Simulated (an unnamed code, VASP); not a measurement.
## W2C: VASP beside the unnamed code

Wanted: the spread between two codes on one cell, functional and k mesh. The cell is taken from a series of runs on this material, whose earlier steps may have relaxed, scaled, displaced or heated it; both programs get it as it stands.

Program: the unnamed code. Level of theory: plane waves, with VASP 6.6.1 beside it; PBE. Results are calculated unless marked as measured.

### 1. Set-up

The cell holds 3 atoms: 1 C and 2 W. Cell: a = 2.960 Å, b = 2.960 Å, c = 28.600 Å, α = 90.0°, β = 90.0°, γ = 120.0°. Vacuum lies along c.

Structure file:

```xyz
3
Lattice="2.9601 0.0000 0.0000 -1.4801 2.5636 0.0000 0.0000 0.0000 28.6000" Properties=species:S:1:pos:R:3
C     0.0000    0.0000   10.0000
W     0.0000    1.7090   11.2287
W     1.4801    0.8545    8.7713
```

### 2. VASP: zone-centre phonons, PBE

Second derivatives magnify differences that forces hide, and they need a tight electronic threshold.

Lines of VASP's logs that name or quote its potential files are left out.

INCAR reads:

```
SYSTEM = W2C
PREC = Accurate
ENCUT = 600
EDIFF = 1E-08
NELM = 120
ISMEAR = 1
SIGMA = 0.2
LREAL = .FALSE.
ALGO = Normal
GGA = PE
NBANDS = 14
LASPH = .TRUE.
LORBIT = 11
LWAVE = .FALSE.
LCHARG = .FALSE.
ISIF = 2
IBRION = 8
GGA_COMPAT = .FALSE.
NELMDL = -8
KPAR = 2
```

POSCAR reads:

```
W2C
1.0
    2.9601461733      0.0000000000      0.0000000000
   -1.4800730866      2.5635617850      0.0000000000
    0.0000000000      0.0000000000     28.6000000000
C W
1 2
Direct
    0.0000000000      0.0000000000      0.3496503497
    0.3333333333      0.6666666667      0.3926117349
    0.6666666667      0.3333333333      0.3066889645
```

KPOINTS reads:

```
Automatic mesh
0
Gamma
18 18 1
0 0 0
```

PAW data sets: C and W (PBE family, release 64).

Run with:

```sh
$ mpirun -np 2 vasp_std
```

Numbers of over 12 decimals in the logs are rounded to 6 here.

What it wrote:

```text
[banner, memory and clock lines left out]
running    2 mpi-ranks, on    1 nodes
 distrk:  each k-point on    1 cores,    2 groups
 distr:  one band on    1 cores,    1 groups

 POSCAR found type information on POSCAR C W
 POSCAR found :  2 types and       3 ions
 LDA part: xc-table for (Slater+PW92), standard interpolation
 POSCAR, INCAR and KPOINTS ok, starting setup
 FFT: planning ... GRIDC
 FFT: planning ... GRID_SOFT
 FFT: planning ... GRID
 WAVECAR not read
 entering main loop
       N       E                     dE             d eps       ncg     rms          rms(c)
DAV:   1     0.106539933199E+03    0.10654E+03   -0.55452E+03  1036   0.916E+02
DAV:   2    -0.227503258542E+02   -0.12929E+03   -0.12328E+03  1818   0.176E+02
DAV:   3    -0.362960773266E+02   -0.13546E+02   -0.13198E+02  1426   0.678E+01
DAV:   4    -0.367687763179E+02   -0.47270E+00   -0.46742E+00  1514   0.148E+01
DAV:   5    -0.367824987876E+02   -0.13722E-01   -0.13690E-01  1464   0.211E+00
DAV:   6    -0.367829973605E+02   -0.49857E-03   -0.49848E-03  1612   0.346E-01
DAV:   7    -0.367830065586E+02   -0.91981E-05   -0.91979E-05  1488   0.356E-02
DAV:   8    -0.367830066719E+02   -0.11334E-06   -0.11303E-06  1616   0.375E-03    0.371E+01
DAV:   9    -0.323224715016E+02    0.44605E+01   -0.19701E+01  1288   0.263E+01    0.133E+01
DAV:  10    -0.321199668398E+02    0.20250E+00   -0.16717E+00  1198   0.958E+00    0.593E+00
DAV:  11    -0.320864094139E+02    0.33557E-01   -0.18603E-01  1438   0.292E+00    0.588E-01
DAV:  12    -0.320798397049E+02    0.65697E-02   -0.23537E-02  1408   0.929E-01    0.204E-01
DAV:  13    -0.320791377802E+02    0.70192E-03   -0.40123E-03  1462   0.419E-01    0.109E-01
DAV:  14    -0.320790855265E+02    0.52254E-04   -0.17191E-04  1444   0.103E-01    0.568E-02
[...]
DAV:  21    -0.320793132536E+02   -0.91354E-05   -0.43148E-07  1372   0.212E-03    0.370E-04
DAV:  22    -0.320793172143E+02   -0.39607E-05   -0.87273E-08  1300   0.745E-04    0.973E-04
DAV:  23    -0.320793210513E+02   -0.38370E-05   -0.10626E-07  1136   0.720E-04    0.107E-04
DAV:  24    -0.320793224582E+02   -0.14069E-05   -0.44346E-08  1148   0.453E-04    0.103E-04
DAV:  25    -0.320793227336E+02   -0.27545E-06   -0.32574E-09  1046   0.210E-04    0.129E-04
DAV:  26    -0.320793228585E+02   -0.12488E-06   -0.17878E-09   978   0.137E-04    0.299E-05
DAV:  27    -0.320793229054E+02   -0.46906E-07   -0.11125E-09   966   0.921E-05    0.111E-05
DAV:  28    -0.320793229117E+02   -0.62757E-08   -0.11248E-10   926   0.438E-05
   1 F= -.32079323E+02 E0= -.32080065E+02  d E =0.222570E-02
 Linear response reoptimize wavefunctions to high precision
DAV:   1    -0.320793229137E+02   -0.20020E-08   -0.32128E-11   914   0.254E-05
DAV:   2    -0.320793229137E+02   -0.14552E-10    0.17793E-11   896   0.115E-05
 Linear response DOF=           4
 Linear response progress:
  Degree of freedom:   1/  4
       N       E                     dE             d eps       ncg     rms          rms(c)
RMM:   1    -0.117688333947E+00   -0.11769E+00    0.11117E-01  6293   0.211E+00
RMM:   2    -0.117917886579E+00   -0.22955E-03   -0.51114E-03  4073   0.566E-01    0.278E-01
RMM:   3    -0.118249407411E+00   -0.33152E-03   -0.85122E-04  4057   0.180E-01    0.151E-01
RMM:   4    -0.119285169609E+00   -0.10358E-02   -0.77220E-04  3956   0.155E-01    0.219E-02
RMM:   5    -0.119115819034E+00    0.16935E-03   -0.38805E-05  4173   0.418E-02    0.280E-03
RMM:   6    -0.119134306751E+00   -0.18488E-04   -0.27600E-06  4620   0.814E-03    0.124E-03
RMM:   7    -0.119118786029E+00    0.15521E-04    0.20969E-07  4241   0.309E-03    0.443E-04
RMM:   8    -0.119124997387E+00   -0.62114E-05   -0.78207E-08  4379   0.112E-03    0.929E-05
RMM:   9    -0.119124259937E+00    0.73745E-06    0.68562E-08  4634   0.350E-04    0.160E-05
RMM:  10    -0.119124434944E+00   -0.17501E-06   -0.17533E-08  4834   0.122E-04    0.762E-06
RMM:  11    -0.119124412851E+00    0.22093E-07    0.74671E-10  4689   0.622E-05    0.353E-06
RMM:  12    -0.119124422938E+00   -0.10087E-07   -0.11893E-08  4788   0.427E-05    0.124E-06
RMM:  13    -0.119124421156E+00    0.17817E-08   -0.15510E-09  4260   0.370E-05    0.590E-07
 first order change of Fermi-energy   0.17040E-02
 force on displaced ion       1 direction 1 : -18.162   0.000   0.000
 Linear response progress:
  Degree of freedom:   2/  4
       N       E                     dE             d eps       ncg     rms          rms(c)
RMM:   1    -0.140142139912E+00   -0.14014E+00    0.18602E-01  2493   0.223E+00
RMM:   2    -0.143650119121E+00   -0.35080E-02   -0.48245E-03  1662   0.565E-01    0.592E-01
RMM:   3    -0.144416885616E+00   -0.76677E-03   -0.26231E-03  1682   0.292E-01    0.455E-01
RMM:   4    -0.147732667715E+00   -0.33158E-02   -0.51170E-03  1985   0.320E-01    0.280E-01
RMM:   5    -0.144547726947E+00    0.31849E-02   -0.24533E-03  1773   0.246E-01    0.272E-02
RMM:   6    -0.144332864043E+00    0.21486E-03   -0.92940E-05  1693   0.539E-02    0.115E-02
RMM:   7    -0.144318920926E+00    0.13943E-04   -0.47852E-06  1851   0.115E-02    0.322E-03
RMM:   8    -0.144304735572E+00    0.14185E-04   -0.16868E-07  1777   0.303E-03    0.115E-03
RMM:   9    -0.144303304514E+00    0.14311E-05   -0.31745E-07  1886   0.841E-04    0.260E-04
RMM:  10    -0.144303878470E+00   -0.57396E-06    0.24637E-08  1788   0.321E-04    0.668E-05
RMM:  11    -0.144303959340E+00   -0.80870E-07    0.38772E-07  1910   0.125E-04    0.283E-05
RMM:  12    -0.144303898381E+00    0.60958E-07    0.23697E-07  1867   0.732E-05    0.120E-05
RMM:  13    -0.144303854487E+00    0.43894E-07    0.10777E-07  1923   0.549E-05    0.103E-05
RMM:  14    -0.144303903264E+00   -0.48777E-07    0.20265E-07  1855   0.490E-05    0.367E-06
RMM:  15    -0.144303891379E+00    0.11885E-07    0.17183E-07  1813   0.448E-05    0.200E-06
RMM:  16    -0.144303886536E+00    0.48429E-08    0.15187E-07  1893   0.289E-05    0.196E-06
RMM:  17    -0.144303891788E+00   -0.52513E-08    0.15539E-07  1713   0.262E-05    0.809E-07
RMM:  18    -0.144303892354E+00   -0.56590E-09    0.15177E-07  1393   0.225E-05    0.354E-07
RMM:  19    -0.144303891260E+00    0.10932E-08    0.14618E-07  1384   0.230E-05    0.219E-07
RMM:  20    -0.144303891183E+00    0.77086E-10    0.14336E-07  1114   0.222E-05    0.188E-07
RMM:  21    -0.144303891400E+00   -0.21715E-09    0.15055E-07  1088   0.221E-05    0.299E-08
 first order change of Fermi-energy  -0.41569E-02
 force on displaced ion       1 direction 3 :  -0.000   0.000 -20.924
 Linear response progress:
  Degree of freedom:   3/  4
       N       E                     dE             d eps       ncg     rms          rms(c)
RMM:   1    -0.111156322858E+00   -0.11116E+00   -0.98940E-02  8216   0.194E+00
RMM:   2    -0.108980284491E+00    0.21760E-02   -0.36245E-03  7043   0.381E-01    0.211E-01
RMM:   3    -0.108095061235E+00    0.88522E-03   -0.51538E-04  7486   0.126E-01    0.127E-01
RMM:   4    -0.107620534991E+00    0.47453E-03   -0.52942E-04  7331   0.139E-01    0.170E-02
RMM:   5    -0.107650204885E+00   -0.29670E-04   -0.13830E-05  8211   0.202E-02    0.352E-03
RMM:   6    -0.107653936628E+00   -0.37317E-05   -0.10640E-06  7981   0.496E-03    0.155E-03
RMM:   7    -0.107653607459E+00    0.32917E-06   -0.83455E-07  8247   0.187E-03    0.795E-04
RMM:   8    -0.107651595367E+00    0.20121E-05   -0.50972E-07  8064   0.803E-04    0.163E-04
RMM:   9    -0.107650880015E+00    0.71535E-06   -0.87797E-08  8582   0.318E-04    0.423E-05
RMM:  10    -0.107650821213E+00    0.58802E-07   -0.27970E-08  8262   0.161E-04    0.120E-05
RMM:  11    -0.107650841220E+00   -0.20007E-07    0.51899E-09  9017   0.917E-05    0.636E-06
RMM:  12    -0.107650850071E+00   -0.88512E-08   -0.41174E-09  8219   0.750E-05    0.173E-06
 first order change of Fermi-energy   0.25579E-03
 force on displaced ion       2 direction 1 :  -8.711   0.001  -0.000
 Linear response progress:
  Degree of freedom:   4/  4
       N       E                     dE             d eps       ncg     rms          rms(c)
RMM:   1    -0.159096934269E+00   -0.15910E+00   -0.10549E-01  1808   0.194E+00
RMM:   2    -0.156117165434E+00    0.29798E-02   -0.43258E-03  1614   0.408E-01    0.542E-01
RMM:   3    -0.155813782783E+00    0.30338E-03   -0.87321E-04  1746   0.154E-01    0.304E-01
RMM:   4    -0.156794349106E+00   -0.98057E-03   -0.12218E-03  1945   0.186E-01    0.184E-01
RMM:   5    -0.155857476843E+00    0.93687E-03   -0.63082E-04  1813   0.117E-01    0.479E-02
RMM:   6    -0.155881236689E+00   -0.23760E-04   -0.18773E-05  1697   0.249E-02    0.921E-03
RMM:   7    -0.155844860965E+00    0.36376E-04   -0.39759E-06  1748   0.133E-02    0.244E-03
RMM:   8    -0.155845068636E+00   -0.20767E-06   -0.27209E-07  1848   0.232E-03    0.131E-03
RMM:   9    -0.155844505540E+00    0.56310E-06   -0.67472E-08  1759   0.135E-03    0.236E-04
RMM:  10    -0.155844493443E+00    0.12097E-07   -0.20409E-08  1896   0.513E-04    0.837E-05
RMM:  11    -0.155844791594E+00   -0.29815E-06    0.44044E-08  1827   0.249E-04    0.573E-05
RMM:  12    -0.155845751417E+00   -0.95982E-06   -0.10141E-07  1894   0.234E-04    0.341E-05
RMM:  13    -0.155846134945E+00   -0.38353E-06   -0.65054E-09  1947   0.151E-04    0.255E-05
RMM:  14    -0.155846558483E+00   -0.42354E-06   -0.79838E-08  1964   0.167E-04    0.805E-06
RMM:  15    -0.155846530507E+00    0.27976E-07    0.12886E-08  1944   0.887E-05    0.535E-06
RMM:  16    -0.155846536208E+00   -0.57010E-08   -0.66386E-08  1925   0.811E-05    0.277E-06
 first order change of Fermi-energy  -0.67152E+00
 force on displaced ion       2 direction 3 :   0.000  -0.000 -11.701
 Linear response finished
```

Parts of OUTCAR (step 2):

```text
ion  position               nearest neighbor table
   1  0.000  0.000  0.350-   2 2.10   3 2.10   2 2.10   3 2.10   3 2.10   2 2.10
   2  0.333  0.667  0.393-   1 2.10   1 2.10   1 2.10   3 2.99   3 2.99   3 2.99
   3  0.667  0.333  0.307-   1 2.10   1 2.10   1 2.10   2 2.99   2 2.99   2 2.99

  LATTYP: Found a hexagonal cell.
 ALAT       =     2.9601461733
 C/A-ratio  =     9.6616850404

 Subroutine GETGRP returns: Found 12 space group operations
 (whereof  6 operations were pure point group operations)

The static configuration has the point symmetry C_3v.
 The point group associated with its full space group is D_3d.

 Found     37 irreducible k-points:

   k-points           NKPTS =     37   k-points in BZ     NKDIM =     37   number of bands    NBANDS=     14

   dimension x,y,z NGX =    24 NGY =   24 NGZ =  240
   dimension x,y,z NGXF=    48 NGYF=   48 NGZF=  480

   ENCUT  =  600.0 eV  44.10 Ry    6.64 a.u.   5.91  5.91 57.12*2*pi/ulx,y,z

   NELECT =      16.0000    total number of electrons

 k-points in reciprocal lattice and weights: Automatic mesh
   0.00000000  0.00000000  0.00000000       0.003
   0.05555556  0.00000000  0.00000000       0.019
   0.11111111  0.00000000  0.00000000       0.019
   0.16666667  0.00000000  0.00000000       0.019
   0.22222222  0.00000000  0.00000000       0.019
   0.27777778  0.00000000  0.00000000       0.019
   0.33333333  0.00000000  0.00000000       0.019
   0.38888889  0.00000000  0.00000000       0.019
   0.44444444  0.00000000  0.00000000       0.019
[...]
0.33333333  0.27777778  0.00000000       0.037
   0.33333333  0.33333333  0.00000000       0.006

 average (electrostatic) potential at core
       1 -58.6824       2 -48.9841       3 -48.9841

  Total       -1.3408959     -1.3408959     -0.1276838     -0.0000000     -0.0000000     -0.0000000
  in kB       -9.8988025     -9.8988025     -0.9425916     -0.0000000     -0.0000000     -0.0000000
  external PRESSURE =      -6.9133988 kB  Pullay stress =       0.0000000 kB

  energy-cutoff  :      600.00
  volume of cell :      217.03
      direct lattice vectors                 reciprocal lattice vectors
     2.960146173  0.000000000  0.000000000     0.337821155  0.195041135  0.000000000
    -1.480073087  2.563561785  0.000000000     0.000000000  0.390082270  0.000000000
     0.000000000  0.000000000 28.600000000     0.000000000  0.000000000  0.034965035

 POSITION                                       TOTAL-FORCE (eV/Angst)
 -----------------------------------------------------------------------------------
      0.00000      0.00000     10.00000         0.000000      0.000000      0.000000
     -0.00000      1.70904     11.22870         0.000000     -0.000000     -0.042717
      1.48007      0.85452      8.77130        -0.000000      0.000000      0.042717
 -----------------------------------------------------------------------------------
    total drift:                                0.000000     -0.000000      0.000012

 Eigenvectors and eigenvalues of the dynamical matrix
 ----------------------------------------------------

   1 f  =   20.968017 THz   131.745934 2PiTHz  699.417752 cm-1    86.716710 meV
             X         Y         Z           dx          dy          dz
      0.000000  0.000000 10.000000     0.000000   -0.000000    0.984069
     -0.000000  1.709041 11.228696    -0.000000    0.000000   -0.125716
      1.480073  0.854521  8.771304    -0.000000    0.000000   -0.125716

   2 f  =   19.535526 THz   122.745328 2PiTHz  651.634993 cm-1    80.792406 meV
             X         Y         Z           dx          dy          dz
      0.000000  0.000000 10.000000    -0.646475   -0.741917   -0.000000
     -0.000000  1.709041 11.228696     0.082614    0.094811    0.000000
      1.480073  0.854521  8.771304     0.082614    0.094811    0.000000

   3 f  =   19.535526 THz   122.745328 2PiTHz  651.634993 cm-1    80.792406 meV
             X         Y         Z           dx          dy          dz
      0.000000  0.000000 10.000000    -0.741917    0.646475    0.000000
     -0.000000  1.709041 11.228696     0.094811   -0.082614    0.000000
      1.480073  0.854521  8.771304     0.094811   -0.082614   -0.000000

   4 f  =    4.148700 THz    26.067054 2PiTHz  138.385750 cm-1    17.157639 meV
             X         Y         Z           dx          dy          dz
      0.000000  0.000000 10.000000    -0.000000    0.000000    0.000000
     -0.000000  1.709041 11.228696     0.000000   -0.000000   -0.707107
      1.480073  0.854521  8.771304    -0.000000    0.000000    0.707107

   5 f  =    3.329966 THz    20.922796 2PiTHz  111.075724 cm-1    13.771628 meV
             X         Y         Z           dx          dy          dz
      0.000000  0.000000 10.000000     0.000000    0.000000   -0.000000
     -0.000000  1.709041 11.228696     0.464532    0.533114   -0.000000
      1.480073  0.854521  8.771304    -0.464532   -0.533114    0.000000

   6 f  =    3.329966 THz    20.922796 2PiTHz  111.075724 cm-1    13.771628 meV
             X         Y         Z           dx          dy          dz
      0.000000  0.000000 10.000000     0.000000   -0.000000    0.000000
     -0.000000  1.709041 11.228696     0.533114   -0.464532    0.000000
      1.480073  0.854521  8.771304    -0.533114    0.464532   -0.000000

   7 f/i=    0.000197 THz     0.001238 2PiTHz    0.006574 cm-1     0.000815 meV
             X         Y         Z           dx          dy          dz
      0.000000  0.000000 10.000000    -0.150166   -0.095281    0.000000
     -0.000000  1.709041 11.228696    -0.587544   -0.372798    0.000000
      1.480073  0.854521  8.771304    -0.587544   -0.372798    0.000000

   8 f/i=    0.000197 THz     0.001238 2PiTHz    0.006574 cm-1     0.000815 meV
             X         Y         Z           dx          dy          dz
      0.000000  0.000000 10.000000     0.095281   -0.150166    0.000000
     -0.000000  1.709041 11.228696     0.372798   -0.587544    0.000000
      1.480073  0.854521  8.771304     0.372798   -0.587544    0.000000

   9 f/i=    0.001368 THz     0.008595 2PiTHz    0.045630 cm-1     0.005657 meV
             X         Y         Z           dx          dy          dz
      0.000000  0.000000 10.000000     0.000000   -0.000000   -0.177790
     -0.000000  1.709041 11.228696     0.000000   -0.000000   -0.695842
      1.480073  0.854521  8.771304     0.000000   -0.000000   -0.695842

 ELASTIC MODULI CONTR FROM IONIC RELAXATION (kBar)
 Direction    XX          YY          ZZ          XY          YZ          ZX
 --------------------------------------------------------------------------------
 XX        -775.0106   -716.6543   -464.8988     -0.0000     48.8373      0.0000
 YY        -716.6543   -775.0106   -464.8988     -0.0000    -48.8373     -0.0000
 ZZ        -464.8988   -464.8988   -289.7848     -0.0000     -0.0000      0.0000
 XY          -0.0000     -0.0000     -0.0000    -29.1781     -0.0000     67.5240
 YZ          48.8373    -48.8373     -0.0000     -0.0000    -81.7422     -0.0000
 ZX           0.0000     -0.0000      0.0000     67.5240     -0.0000   -156.2638
 --------------------------------------------------------------------------------
```

[end of part 1 of 2]

[Lines on the potential files, build, host, timing and source positions are cut from VASP's logs without a mark.]

[Logs are printed without paths, hosts, clocks, repeated set-up lines and the standing remarks that a program may print on its own settings, such as how far it seeks lower states.]

[Hosts, paths, dates, database ids (printed as entryN), source tags and the programs' standing remarks are cut or masked in the printed files.]

[VASP runs that did not converge can be left out without a line of their own.]
